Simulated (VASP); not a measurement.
# BeCdO2 (R-3m) in VASP: a series of runs, part 2 of 2

VASP 6.6.1.

## 3. Relaxation of cell and atoms, PBE

This run uses another cell than the first one, of 11.78 Å³/atom, 0.988 times its volume.

INCAR reads:

```
SYSTEM = BeCdO2
PREC = Normal
ENCUT = 520
EDIFF = 1E-4
ISMEAR = 0
SIGMA = 0.15
LREAL = .FALSE.
LASPH = .TRUE.
NELM = 60
ALGO = Fast
ISIF = 3
LWAVE = .FALSE.
LCHARG = .FALSE.
GGA = PE
IBRION = 2
NSW = 24
EDIFFG = -0.08
KPAR = 4
```

KPOINTS reads:

```
regular mesh
0
G
  5 5 4
  0 0 0
```

POSCAR reads:

```
BeCdO2
1.0
    3.2000000000      0.0000000000      0.0000000000
    0.0000000000      3.2000000000      0.0000000000
    0.0000000000      0.0000000000      4.6000000000
Be Cd O
1 1 2
Direct
    0.0000000000      0.0000000000      0.0000000000
    0.5000000000      0.5000000000      0.5000000000
    0.0000000000      0.5000000000      0.2000000000
    0.5000000000      0.0000000000      0.8000000000
```

Potentials or basis: VASP PAW PBE potentials, release 64 (Be, Cd, O).

Run with:

```bash
cat potpaw_PBE.64/Be/POTCAR potpaw_PBE.64/Cd/POTCAR potpaw_PBE.64/O/POTCAR > POTCAR
mpirun -np 4 vasp_std > vasp.out
```

OUTCAR:

```text
SYSTEM = BeCdO2
   PREC = Normal
   ENCUT = 520
   EDIFF = 1E-4
   ISMEAR = 0
   LREAL = .FALSE.
   LASPH = .TRUE.
   NELM = 60
   ISIF = 3
   GGA = PE
   IBRION = 2
   NSW = 24
   EDIFFG = -0.08

 ion  position               nearest neighbor table
   1  0.000  0.000  0.000-   3 1.85   4 1.85   3 1.85   4 1.85
   2  0.500  0.500  0.500-   3 2.11   4 2.11   4 2.11   3 2.11
   3  0.000  0.500  0.200-   1 1.85   1 1.85   2 2.11   2 2.11
   4  0.500  0.000  0.800-   1 1.85   1 1.85   2 2.11   2 2.11

  LATTYP: Found a simple tetragonal cell.
 ALAT       =     3.2000000000
 C/A-ratio  =     1.4375000000

  Lattice vectors:

 A1 = (   3.2000000000,   0.0000000000,   0.0000000000)
 A2 = (   0.0000000000,   3.2000000000,   0.0000000000)
 A3 = (   0.0000000000,   0.0000000000,   4.6000000000)

Analysis of symmetry for initial positions (statically):
=====================================================================
 Subroutine PRICEL returns:
 Original cell was already a primitive cell.

 Routine SETGRP: Setting up the symmetry group for a
 simple tetragonal supercell.

 Subroutine GETGRP returns: Found  8 space group operations
 (whereof  8 operations were pure point group operations)
 out of a pool of 16 trial point group operations.

The static configuration has the point symmetry D_2d.

Analysis of symmetry for dynamics (positions and initial velocities):
=====================================================================
 Subroutine PRICEL returns:
 Original cell was already a primitive cell.

 Routine SETGRP: Setting up the symmetry group for a
 simple tetragonal supercell.

 Subroutine GETGRP returns: Found  8 space group operations
 (whereof  8 operations were pure point group operations)
 out of a pool of 16 trial point group operations.

The dynamic configuration has the point symmetry D_2d.

 Subroutine INISYM returns: Found  8 space group operations
 (whereof  8 operations are pure point group operations),
 and found     1 'primitive' translations

----------------------------------------------------------------------------------------

                                     Primitive cell

  volume of cell :      47.1040

  direct lattice vectors                    reciprocal lattice vectors
     3.200000000  0.000000000  0.000000000     0.312500000  0.000000000  0.000000000
     0.000000000  3.200000000  0.000000000     0.000000000  0.312500000  0.000000000
     0.000000000  0.000000000  4.600000000     0.000000000  0.000000000  0.217391304

  length of vectors
     3.200000000  3.200000000  4.600000000     0.312500000  0.312500000  0.217391304

  position of ions in fractional coordinates (direct lattice)
     0.000000000  0.000000000  0.000000000
     0.500000000  0.500000000  0.500000000
     0.000000000  0.500000000  0.200000000
     0.500000000  0.000000000  0.800000000

  ion indices of the primitive-cell ions
   primitive index   ion index
                 1           1
                 2           2
                 3           3
                 4           4

----------------------------------------------------------------------------------------
[... 28 lines left out ...]
  0.200000  0.000000  0.000000      4.000000
  0.400000  0.000000  0.000000      4.000000
  0.200000  0.200000  0.000000      4.000000
  0.400000  0.200000  0.000000      8.000000
  0.400000  0.400000  0.000000      4.000000
[... 10 lines left out ...]
  0.400000  0.200000  0.500000      8.000000
  0.400000  0.400000  0.500000      4.000000
   k-points           NKPTS =     18   k-points in BZ     NKDIM =     18   number of bands    NBANDS=     17
   number of dos      NEDOS =    301   number of ions     NIONS =      4
   total plane-waves  NPLWV =   9072
   dimension x,y,z NGX =    18 NGY =   18 NGZ =   28
   dimension x,y,z NGXF=    36 NGYF=   36 NGZF=   56
   ions per type =               1   1   2
   NGX,Y,Z   is equivalent  to a cutoff of   9.35,  9.35, 10.12 a.u.
   NGXF,Y,Z  is equivalent  to a cutoff of  18.70, 18.70, 20.24 a.u.
 SYSTEM =  BeCdO2
   PREC   = normal    normal or accurate (medium, high low for compatibility)
   ISTART =      0    job   : 0-new  1-cont  2-samecut
   ICHARG =      2    charge: 1-file 2-atom 10-const
   ISPIN  =      1    spin polarized calculation?
   LNONCOLLINEAR =      F non collinear calculations
   LSORBIT =      F    spin-orbit coupling
   LASPH  =      T    aspherical Exc in radial PAW
   ENCUT  =  520.0 eV  38.22 Ry    6.18 a.u.   5.95  5.95  8.55*2*pi/ulx,y,z
   NELM   =     60;   NELMIN=  2; NELMDL= -5     # of ELM steps
   EDIFF  = 0.1E-03   stopping-criterion for ELM
   LREAL  =      F    real-space projection
   EDIFFG = -.8E-01   stopping-criterion for IOM
   NSW    =     24    number of steps for IOM
   IBRION =      2    ionic relax: 0-MD 1-quasi-New 2-CG
   NFREE  =      1    steps in history (QN), initial steepest desc. (CG)
   ISIF   =      3    stress and relaxation
   ISYM   =      2    0-nonsym 1-usesym 2-fastsym
   POTIM  = 0.5000    time-step for ionic-motion
   TEBEG  =    0.0;   TEEND  =   0.0 temperature during run
   PSTRESS=    0.0 pullay stress
   NELECT =      26.0000    total number of electrons
   NUPDOWN=      -1.0000    fix difference up-down
   EMIN   =  10.00;   EMAX   =-10.00  energy-range for DOS
   EFERMI =   0.00;   METHOD = LEGACY
   ISMEAR =     0;   SIGMA  =   0.15  broadening in eV -4-tet -1-fermi 0-gaus
   EFERMI_NEDOS =   21; number of points for ismear=-14 and -15
   IALGO  =     68    algorithm
   IMIX   =      4    mixing-type and parameters
     AMIX     =   0.40;   BMIX     =  1.00
     AMIX_MAG =   1.60;   BMIX_MAG =  1.00
  volume/ion in A,a.u.               =      11.78        79.47
  Fermi-wavevector in a.u.,A,eV,Ry     =   1.342909  2.537731 24.536820  1.803405
  Thomas-Fermi vector in A             =   2.471026
   LORBIT       =      0    0 simple, 1 ext, 2 COOP (PROOUT), +10 PAW based schemes
   GGA     = PE    functional components
   LHFCALC =     F    Hartree Fock is set to
   AEXX    =    0.0000 exact exchange contribution
   IVDW    =     0    specifies the selected vdW correction
   LEPSILON=     F    determine dielectric tensor
   LRPA    =     F    only Hartree local field effects (RPA)
 conjugate gradient relaxation of ions
 non-spin polarized calculation
 RMM-DIIS sequential band-by-band and
 Gauss-broadening in eV      SIGMA  =   0.15
  energy-cutoff  :      520.00
  volume of cell :       47.10
 maximum number of plane-waves:      1284
   NGX = 11   NGY = 11   NGZ = 17

--------------------------------------- Ionic step        1  -------------------------------------------

 number of electron      26.0000040 magnetization

 Free energy of the ion-electron system (eV)
  ---------------------------------------------------
  ext. energy  EPLUGINS =         0.00000000
  ---------------------------------------------------
  free energy    TOTEN  =       -20.52565031 eV

  energy without entropy =      -20.52565031  energy(sigma->0) =      -20.52565031

------------------------ aborting loop because EDIFF is reached ----------------------------------------

  FORCE on cell =-STRESS in cart. coord.  units (eV):
  Direction    XX          YY          ZZ          XY          YZ          ZX
  --------------------------------------------------------------------------------------
  -------------------------------------------------------------------------------------
  Total       -1.0122779     -1.0122779      1.9550483      0.0000000      0.0000000     -0.0000000
  in kB      -34.4312305    -34.4312305     66.4982599      0.0000000      0.0000000     -0.0000000
  external PRESSURE =      -0.7880670 kB  Pullay stress =       0.0000000 kB
[... 95 lines left out ...]
  FREE ENERGIE OF THE ION-ELECTRON SYSTEM (eV)
  ---------------------------------------------------
  free  energy   TOTEN  =       -20.9591982717 eV

  energy  without entropy=      -20.9591975489  energy(sigma->0) =      -20.95919791

[... ionic steps 4 to 8 ...]

--------------------------------------- Ionic step        9  -------------------------------------------

 number of electron      25.9999957 magnetization

------------------------ aborting loop because EDIFF is reached ----------------------------------------
[... 71 lines left out ...]
--------------------------------------- Ionic step       11  -------------------------------------------

 number of electron      25.9999945 magnetization

 Free energy of the ion-electron system (eV)
  ---------------------------------------------------
  ext. energy  EPLUGINS =         0.00000000
  ---------------------------------------------------
  free energy    TOTEN  =       -21.04188738 eV

  energy without entropy =      -21.04188709  energy(sigma->0) =      -21.04188723

 E-fermi :   2.5477     XC(G=0): -10.9046

 val. band max:        2.0884314918   @ k =   0.0000   0.0000   0.0000
 cond. band min:       2.9893837667   @ k =   0.0000   0.0000   0.0000
 fundamental gap:      0.9009522749
 Fermi energy:         2.5477379213

 k-point     1 :       0.0000    0.0000    0.0000
  band No.  band energies     occupation
      1     -15.8050      2.00000
      2     -14.4570      2.00000
      3      -5.7484      2.00000
      4      -5.3433      2.00000
      5      -4.7962      2.00000
      6      -4.7962      2.00000
[... 380 lines left out ...]
  FREE ENERGIE OF THE ION-ELECTRON SYSTEM (eV)
  ---------------------------------------------------
  free  energy   TOTEN  =       -21.0418873824 eV

  energy  without entropy=      -21.0418870851  energy(sigma->0) =      -21.04188723

 reached required accuracy - stopping structural energy minimisation
```

OSZICAR:

```text
N       E                     dE             d eps       ncg     rms          rms(c)
DAV:   1     0.181358241049E+03    0.18136E+03   -0.14714E+04   612   0.151E+03
DAV:   2    -0.139313713264E+02   -0.19529E+03   -0.18999E+03   701   0.362E+02
DAV:   3    -0.238524821578E+02   -0.99211E+01   -0.98875E+01   767   0.928E+01
[... 79 lines left out ...]
DAV:   1    -0.210508427083E+02   -0.99759E-02   -0.80741E-01   614   0.886E+00    0.786E-01
RMM:   2    -0.210423462834E+02    0.84964E-02   -0.34949E-02   612   0.196E+00    0.217E-01
RMM:   3    -0.210419962885E+02    0.34999E-03   -0.52792E-03   612   0.591E-01    0.115E-01
RMM:   4    -0.210418905007E+02    0.10579E-03   -0.41710E-04   472   0.203E-01    0.780E-02
RMM:   5    -0.210418873824E+02    0.31183E-05   -0.86170E-05   378   0.711E-02
  11 F= -.21041887E+02 E0= -.21041887E+02  d E =-.101988E-02
```

CONTCAR:

```text
BeCdO2
   1.00000000000000
     3.0181387666442800    0.0000000000000000   -0.0000000000000000
     0.0000000000000000    3.0181387666442800    0.0000000000000000
    -0.0000000000000000    0.0000000000000000    4.8654105446047966
  Be              Cd              O
     1     1     2
Direct
     0.0000000000000000    0.0000000000000000    0.0000000000000000
     0.5000000000000000    0.5000000000000000    0.5000000000000000
     0.0000000000000000    0.5000000000000000    0.1709028493817425
     0.5000000000000000    0.0000000000000000    0.8290971506182576

  0.00000000E+00  0.00000000E+00  0.00000000E+00
  0.00000000E+00  0.00000000E+00  0.00000000E+00
  0.00000000E+00  0.00000000E+00  0.00000000E+00
  0.00000000E+00  0.00000000E+00  0.00000000E+00
```

It took 21 s on 4 MPI ranks of Intel Xeon Platinum 8488C (Sapphire Rapids), shared host; peak memory 0.15 GiB.

Results:

- Free energy: -21.0419 eV
- Relaxed volume: 11.08 Å³/atom
- Relaxed cell: a = 3.018 Å, b = 3.018 Å, c = 4.865 Å, α = 90.00°, β = 90.00°, γ = 90.00°
- Space group after relaxing (to 0.05 Å): P-4m2 (No. 115)
- Energy gained by relaxing: 129.1 meV/atom
- Ionic steps: 11
- Pressure after relaxing: 0.2 GPa
- Largest force after relaxing: 0.006 eV/Å
- Band gap on the k mesh: 0.90 eV, direct

Forces on the atoms (eV/Å):
```
Be   0.000  0.000  0.000
Cd   0.000  0.000  0.000
O    0.000  0.000 -0.006
O    0.000  0.000  0.006
```

The path:
```csv
step,energy change (eV),largest force (eV/Å),pressure (GPa),volume (Å³)
1,0.0000,2.5893,-0.08,47.10
2,-0.4218,0.2942,-5.77,47.04
3,-0.4335,0.0814,-6.00,47.03
4,-0.4870,0.3110,1.52,43.98
5,-0.4899,0.2737,0.74,44.44
6,-0.4899,0.2639,0.19,44.59
7,-0.5026,0.0994,0.27,44.54
8,-0.5116,0.2570,0.54,44.41
9,-0.5140,0.0502,-0.88,44.69
10,-0.5152,0.1186,-0.47,44.60
11,-0.5162,0.0056,0.25,44.32
```

Final structure:
```
Be Cd O
1.0
     3.01814    0.00000    0.00000
     0.00000    3.01814    0.00000
     0.00000    0.00000    4.86541
Be Cd O
1 1 2
Direct
  0.00000 0.00000 0.00000
  0.50000 0.50000 0.50000
  0.00000 0.50000 0.17090
  0.50000 0.00000 0.82910
```

Caveat: the relaxation stopped at a loose force limit of 0.08 eV/Å, so its end isn't a converged minimum. A hybrid or GW would open this gap; PBE tends to underestimate it.

## 4. Relaxation of cell and atoms, PBE

This run uses another cell than the first one, of 15.19 Å³/atom, 1.274 times its volume.

INCAR is that of step 3.

KPOINTS reads:

```
regular mesh
0
G
  5 5 3
  0 0 0
```

POSCAR reads:

```
BeCdO2
1.0
    3.4095164800      0.0000000000      0.0000000000
   -1.7047582400      2.9527278800      0.0000000000
    0.0000000000      0.0000000000      6.0348560800
Be Cd O
1 1 2
Direct
    0.0000000000      0.0000000000      0.0000000000
    0.0000000000      0.0000000000      0.5000000000
    0.3333333300      0.6666666700      0.1775536600
    0.3333333300      0.6666666700      0.8224463400
```

Run with:

```bash
cat potpaw_PBE.64/Be/POTCAR potpaw_PBE.64/Cd/POTCAR potpaw_PBE.64/O/POTCAR > POTCAR
mpirun -np 4 vasp_std > vasp.out
```

It took 20 s on 4 MPI ranks of Intel Xeon Platinum 8488C (Sapphire Rapids), shared host; peak memory 0.14 GiB.

The run converged. Its results:

| Quantity | Value |
| --- | --- |
| Free energy | -18.6712 eV |
| Relaxed volume | 10.10 Å³/atom |
| Relaxed cell | a = 2.889 Å, b = 2.889 Å, c = 5.587 Å, α = 90.00°, β = 90.00°, γ = 120.00° |
| Space group after relaxing (to 0.05 Å) | P-6m2 (No. 187) |
| Energy gained by relaxing | 674.7 meV/atom |
| Ionic steps | 9 |
| Pressure after relaxing | -1.0 GPa |
| Largest force after relaxing | 0.017 eV/Å |
| Band gap on the k mesh | none (metal or under the smearing width) |

Forces on the atoms (eV/Å):
```
Be   0.000  0.000  0.000
Cd   0.000  0.000  0.000
O    0.000  0.000  0.017
O    0.000  0.000 -0.017
```

Step by step:
```csv
step,energy change (eV),largest force (eV/Å),pressure (GPa),volume (Å³)
1,0.0000,1.2487,-22.68,60.76
2,-2.4368,1.5542,-10.24,43.66
3,-2.6366,1.1134,1.58,39.50
4,-2.6349,1.0632,3.29,39.13
5,-2.6652,0.3404,1.98,39.41
6,-2.6782,0.1059,2.23,39.31
7,-2.6989,0.0379,-0.43,40.12
8,-2.6991,0.0343,-0.60,40.21
9,-2.6987,0.0166,-0.98,40.38
```

Final structure:
```
Be Cd O
1.0
     2.88896    0.00000    0.00000
    -1.44448    2.50191    0.00000
     0.00000    0.00000    5.58681
Be Cd O
1 1 2
Direct
  0.00000 0.00000 0.00000
  0.00000 0.00000 0.50000
  0.33333 0.66667 0.20090
  0.33333 0.66667 0.79910
```

Levels at points of the mesh, in eV from the Fermi level:
```tsv
k point	band 9	band 10	band 11	band 12	band 13	band 14	band 15	band 16	band 17
(0.00, 0.00, 0.00)	-1.64	-1.40	-1.40	-0.58	-0.58	-0.16	5.74	6.81	11.04
```

Caveat: the k mesh is coarse (spacing up to 0.43 Å⁻¹), so the values aren't converged; the volume moved by over 15 % at a fixed basis, so the end points are rough; the relaxation stopped at a loose force limit of 0.08 eV/Å, so its end isn't a converged minimum.

## 5. Summary

```tsv
k mesh	mesh quality	gap on the mesh (eV)	pressure (GPa)	relaxed volume (Å³/atom)	largest force (eV/Å)
6 × 6 × 6	not flagged	0.74	0.4	10.74	0.03
5 × 5 × 4	not flagged	0.90	0.2	11.08	0.01
5 × 5 × 3	coarse	none	-1.0	-	0.02
```

Alike in all rows: task relaxation of cell and atoms; level PBE; potentials or basis VASP PAW PBE potentials, release 64 (Be, Cd, O); no spin polarisation; cell relaxed; cutoff (eV) 520; smearing gaussian 0.15 eV.

Caveats: some runs use coarse meshes; the relaxation stopped at a loose force limit of 0.08 eV/Å, so its end isn't a converged minimum; the volume moved by over 15 % at a fixed basis, so the end points are rough (some runs).

Absolute energies hang on the potentials; compare differences alone.
